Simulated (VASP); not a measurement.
Computed with PBE GGA, VASP's PBE PAW potentials (set 64) (plane waves; VASP 6.6.1).

Input for VASP

### INCAR
```
# general
SYSTEM  = HgSe
PREC    = Accurate
ENCUT   = 480   # plane-wave cut-off (eV)
LREAL   = .FALSE.
LASPH   = .TRUE.   # aspherical one-centre terms

# electronic loop
EDIFF   = 1E-7
NELM    = 100   # most electronic steps
ALGO    = Normal
LMAXMIX = 6

# smearing
ISMEAR  = 1
SIGMA   = 0.1

# functional
GGA     = PE   # PBE

# ions
IBRION  = 2
NSW     = 40   # most ionic steps
ISIF    = 3   # ions, shape and volume
EDIFFG  = -0.01   # ionic stop
PSTRESS = 300   # kbar

# output
LWAVE   = .FALSE.
LCHARG  = .FALSE.
```

### KPOINTS
```
Automatic
0
gamma
 10 10 10
```

### POSCAR
```
HgSe
1.0
  0.0000000000   2.8205240560   2.8205240560
  2.8205240560   0.0000000000   2.8205240560
  2.8205240560   2.8205240560   0.0000000000
Hg Se
1 1
direct
  0.0000000000   0.0000000000   0.0000000000
  0.2500000000   0.2500000000   0.2500000000
```

POTCAR, in this order: Hg Se (PBE.64 set). Program: vasp_std.

Output

**OUTCAR**
```
 ion  position               nearest neighbor table
   1  0.000  0.000  0.000-   2 2.44   2 2.44   2 2.44   2 2.44
   2  0.250  0.250  0.250-   1 2.44   1 2.44   1 2.44   1 2.44
  LATTYP: Found a face centered cubic cell.
 ALAT       =     5.6410481120
 Subroutine PRICEL returns:
 Original cell was already a primitive cell.
 Subroutine GETGRP returns: Found 24 space group operations
The static configuration has the point symmetry T_d .
The dynamic configuration has the point symmetry T_d .
 Subroutine INISYM returns: Found 24 space group operations
 Subroutine IBZKPT returns following result:
 Found     47 irreducible k-points:

 Following reciprocal coordinates:
            Coordinates               Weight
  0.000000  0.000000  0.000000      1.000000
  0.100000  0.000000  0.000000      8.000000
  0.200000  0.000000  0.000000      8.000000
  0.300000  0.000000  0.000000      8.000000
  0.400000  0.000000  0.000000      8.000000
  0.500000  0.000000  0.000000      4.000000
  0.100000  0.100000  0.000000      6.000000
  0.200000  0.100000  0.000000     24.000000
  0.300000  0.100000  0.000000     24.000000
  0.400000  0.100000  0.000000     24.000000
  0.500000  0.100000  0.000000     24.000000
 -0.400000  0.100000  0.000000     24.000000
 -0.300000  0.100000  0.000000     24.000000
 -0.200000  0.100000  0.000000     24.000000
 -0.100000  0.100000  0.000000     12.000000
  0.200000  0.200000  0.000000      6.000000
  0.300000  0.200000  0.000000     24.000000
  0.400000  0.200000  0.000000     24.000000
  0.500000  0.200000  0.000000     24.000000
 -0.400000  0.200000  0.000000     24.000000
 -0.300000  0.200000  0.000000     24.000000
 -0.200000  0.200000  0.000000     12.000000
  0.300000  0.300000  0.000000      6.000000
  0.400000  0.300000  0.000000     24.000000
...
```

### OSZICAR
```
       N       E                     dE             d eps       ncg     rms          rms(c)
DAV:   1     0.114432845863E+03    0.11443E+03   -0.87102E+03  1238   0.120E+03
DAV:   2     0.801727116671E+00   -0.11363E+03   -0.10858E+03  1367   0.286E+02
DAV:   3    -0.327841354702E+01   -0.40801E+01   -0.40661E+01  1502   0.564E+01
DAV:   4    -0.329674302155E+01   -0.18329E-01   -0.18325E-01  1307   0.380E+00
DAV:   5    -0.329682822147E+01   -0.85200E-04   -0.85199E-04  1472   0.249E-01    0.148E+01
DAV:   6    -0.296856463209E+01    0.32826E+00   -0.62079E-01  1575   0.132E+01    0.103E+01
DAV:   7    -0.294748356464E+01    0.21081E-01   -0.24798E-01  1332   0.450E+00    0.280E+00
DAV:   8    -0.294365005531E+01    0.38335E-02   -0.39501E-02  1327   0.309E+00    0.330E-01
DAV:   9    -0.294341663676E+01    0.23342E-03   -0.36966E-03  1342   0.891E-01    0.140E-01
DAV:  10    -0.294342779671E+01   -0.11160E-04   -0.16201E-04  1377   0.182E-01    0.302E-02
DAV:  11    -0.294343871439E+01   -0.10918E-04   -0.23943E-05  1312   0.493E-02    0.932E-03
DAV:  12    -0.294343923105E+01   -0.51665E-06   -0.49542E-06  1417   0.375E-02    0.362E-03
DAV:  13    -0.294343953840E+01   -0.30736E-06   -0.88725E-07  1267   0.121E-02    0.135E-03
DAV:  14    -0.294343943855E+01    0.99858E-07   -0.49041E-08  1001   0.310E-03
   1 F= 0.54594779E+01 E0= 0.54594651E+01  d E =0.545948E+01
```

OUTCAR:
```
------------------------ aborting loop because EDIFF is reached ----------------------------------------
  FORCE on cell =-STRESS in cart. coord.  units (eV):
  Direction    XX          YY          ZZ          XY          YZ          ZX
  --------------------------------------------------------------------------------------
  Total        8.3969929      8.3969929      8.3969929      0.0000000      0.0000000     -0.0000000
  in kB      299.7884868    299.7884868    299.7884868      0.0000000      0.0000000     -0.0000000
  external PRESSURE =      -0.2115132 kB  Pullay stress =     300.0000000 kB
  volume of cell :       44.88
      direct lattice vectors                 reciprocal lattice vectors
     0.000000000  2.820524056  2.820524056    -0.177272021  0.177272021  0.177272021
     2.820524056  0.000000000  2.820524056     0.177272021 -0.177272021  0.177272021
     2.820524056  2.820524056  0.000000000     0.177272021  0.177272021 -0.177272021
  FREE ENERGIE OF THE ION-ELECTRON SYSTEM (eV)
  ---------------------------------------------------
  free  energy   TOTEN  =        -2.9434394385 eV

  energy  without entropy=       -2.9434780188  energy(sigma->0) =       -2.94345230
  enthalpy is  TOTEN    =         5.4594779211 eV   P V=        8.4029173596

 reached required accuracy - stopping structural energy minimisation
```
(Selected blocks of OUTCAR.)

The compound is HgSe in the zinc blende structure. It was relaxed first under an external pressure of 30 GPa.
